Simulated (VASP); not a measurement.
These are PBE GGA, VASP's PBE PAW potentials (set 64) (plane waves; VASP 6.6.1) values and carry that method's errors.

VASP ran on this input.

KPOINTS:
```
Automatic mesh
0
Gamma
8 8 6
0 0 0
```

### INCAR
```
# general
SYSTEM  =  SiO2
PREC    =  Accurate
ENCUT   =  400
LREAL   =  .FALSE.
LASPH   =  .TRUE.

# electronic loop
EDIFF   =  1E-6
NELM    =  100
ALGO    =  Normal

# smearing
ISMEAR  =  0
SIGMA   =  0.01

# functional
GGA     =  PE

# ions
ISIF    =  2

# output
LWAVE   =  .FALSE.
LCHARG  =  .FALSE.
```

File POSCAR:
```
SiO2
1
    4.8541200000     0.0000000000     0.0000000000
   -2.4270600000     4.2037910000     0.0000000000
    0.0000000000     0.0000000000     5.3626480000
Si O
3 6
Direct
  0.0000000000   0.4688000000   0.3333330000
  0.5312000000   0.5312000000   0.0000000000
  0.4688000000   0.0000000000   0.6666670000
  0.1445400000   0.7314400000   0.5478200000
  0.2685600000   0.4131000000   0.2144870000
  0.5869000000   0.8554600000   0.8811530000
  0.7314400000   0.1445400000   0.4521800000
  0.4131000000   0.2685600000   0.7855130000
  0.8554600000   0.5869000000   0.1188470000
```

POTCAR, in this order: Si O (PBE.64 set). Program: vasp_std.

Output of the run:

OSZICAR:
```
       N       E                     dE             d eps       ncg     rms          rms(c)
DAV:   1     0.269262325170E+03    0.26926E+03   -0.22719E+04  2956   0.125E+03
DAV:   2    -0.638673467420E+02   -0.33313E+03   -0.32491E+03  3832   0.318E+02
DAV:   3    -0.803342745337E+02   -0.16467E+02   -0.16425E+02  3390   0.805E+01
DAV:   4    -0.805298810013E+02   -0.19561E+00   -0.19534E+00  3419   0.947E+00
DAV:   5    -0.805335878069E+02   -0.37068E-02   -0.37056E-02  3365   0.128E+00    0.265E+01
DAV:   6    -0.709517484100E+02    0.95818E+01   -0.40263E+01  3300   0.355E+01    0.124E+01
DAV:   7    -0.709252405708E+02    0.26508E-01   -0.11554E+00  3575   0.562E+00    0.469E+00
DAV:   8    -0.709220275453E+02    0.32130E-02   -0.67093E-02  3390   0.196E+00    0.156E+00
DAV:   9    -0.709320893741E+02   -0.10062E-01   -0.24063E-02  3340   0.115E+00    0.331E-01
DAV:  10    -0.709336491118E+02   -0.15597E-02   -0.25992E-03  3375   0.313E-01    0.802E-02
DAV:  11    -0.709336568021E+02   -0.76903E-05   -0.57841E-04  3400   0.149E-01    0.165E-02
DAV:  12    -0.709336662392E+02   -0.94370E-05   -0.19502E-05  3385   0.284E-02    0.783E-03
DAV:  13    -0.709336694782E+02   -0.32390E-05   -0.47265E-06  2975   0.134E-02    0.446E-03
DAV:  14    -0.709336697863E+02   -0.30815E-06   -0.89582E-07  2185   0.598E-03
   1 F= -.70933670E+02 E0= -.70933670E+02  d E =-.973382E-34
```

**OUTCAR**
```
------------------------ aborting loop because EDIFF is reached ----------------------------------------
  FORCE on cell =-STRESS in cart. coord.  units (eV):
  Direction    XX          YY          ZZ          XY          YZ          ZX
  --------------------------------------------------------------------------------------
  Total        6.2039176      6.2039169      6.2291228     -0.0000000      0.0000000      0.0000000
  in kB       90.8334244     90.8334143     91.2024616     -0.0000000      0.0000000      0.0000000
  external PRESSURE =      90.9564334 kB  Pullay stress =       0.0000000 kB
  volume of cell :      109.43
      direct lattice vectors                 reciprocal lattice vectors
     4.854120000  0.000000000  0.000000000     0.206010564  0.118940261  0.000000000
    -2.427060000  4.203791000  0.000000000     0.000000000  0.237880523  0.000000000
     0.000000000  0.000000000  5.362648000     0.000000000  0.000000000  0.186475040
 POSITION                                       TOTAL-FORCE (eV/Angst)
 -----------------------------------------------------------------------------------
     -1.13781      1.97074      1.78755        -0.006882      0.011921      0.000000
      1.28925      2.23305      0.00000        -0.006882     -0.011921      0.000000
      2.27561      0.00000      3.57510         0.013765      0.000000      0.000000
     -1.07363      3.07482      2.93777        -0.642841     -0.026758      0.365013
      0.30100      1.73659      1.15022         0.344593     -0.543338      0.365013
      0.77263      3.59618      4.72531         0.298248      0.570095      0.365013
      3.19969      0.60762      2.42488         0.298248     -0.570095     -0.365013
      1.35343      1.12897      4.21243        -0.642841      0.026758     -0.365013
      2.72806      2.46720      0.63733         0.344593      0.543338     -0.365013
 -----------------------------------------------------------------------------------
    total drift:                               -0.001704     -0.001792      0.000001
  FREE ENERGIE OF THE ION-ELECTRON SYSTEM (eV)
  ---------------------------------------------------
  free  energy   TOTEN  =       -70.9336697863 eV

  energy  without entropy=      -70.9336697863  energy(sigma->0) =      -70.93366979
```
(Selected blocks of OUTCAR.)

File OUTCAR:
```
 val. band max:        1.3359136025   @ k =   0.3750   0.2500   0.0000

 cond. band min:       7.5662088743   @ k =   0.0000   0.0000   0.0000


 Fermi energy:         1.4189668707

 k-point     1 :       0.0000    0.0000    0.0000
  band No.  band energies     occupation
      1     -18.2742      2.00000
      2     -16.6857      2.00000
      3     -16.6857      2.00000
      4     -16.0005      2.00000
      5     -15.9698      2.00000
      6     -15.9698      2.00000
      7      -6.9680      2.00000
      8      -6.9680      2.00000
      9      -4.1779      2.00000
     10      -4.1395      2.00000
     11      -3.9632      2.00000
     12      -3.9632      2.00000
     13      -1.7187      2.00000
     14      -1.7186      2.00000
     15      -1.4568      2.00000
     16      -1.1824      2.00000
     17      -0.1969      2.00000
     18      -0.1969      2.00000
     19      -0.1692      2.00000
     20       0.2976      2.00000
     21       0.2976      2.00000
     22       0.6505      2.00000
     23       1.0129      2.00000
     24       1.0129      2.00000
     25       7.5662      0.00000
     26      10.8468      0.00000
     27      10.8468      0.00000
     28      11.3231      0.00000
     29      11.3231      0.00000

 k-point     2 :       0.1250    0.0000    0.0000
  band No.  band energies     occupation
      1     -18.2254      2.00000
      2     -16.7373      2.00000
      3     -16.6773      2.00000
      4     -16.0206      2.00000
      5     -15.9812      2.00000
      6     -15.9699      2.00000
      7      -6.9912      2.00000
      8      -6.8613      2.00000
      9      -4.1979      2.00000
     10      -4.1376      2.00000
     11      -4.0343      2.00000
     12      -3.8688      2.00000
     13      -1.8036      2.00000
     14      -1.6814      2.00000
     15      -1.4372      2.00000
     16      -1.0681      2.00000
     17      -0.3593      2.00000
     18      -0.2108      2.00000
     19      -0.1809      2.00000
...
```

At this cut-off the stress carries a Pulay error, which pulls relaxed volumes low.

The structure comes from a computed database's SiO2 entry; how it stands against other phases isn't given here. The cell was not relaxed at this level.
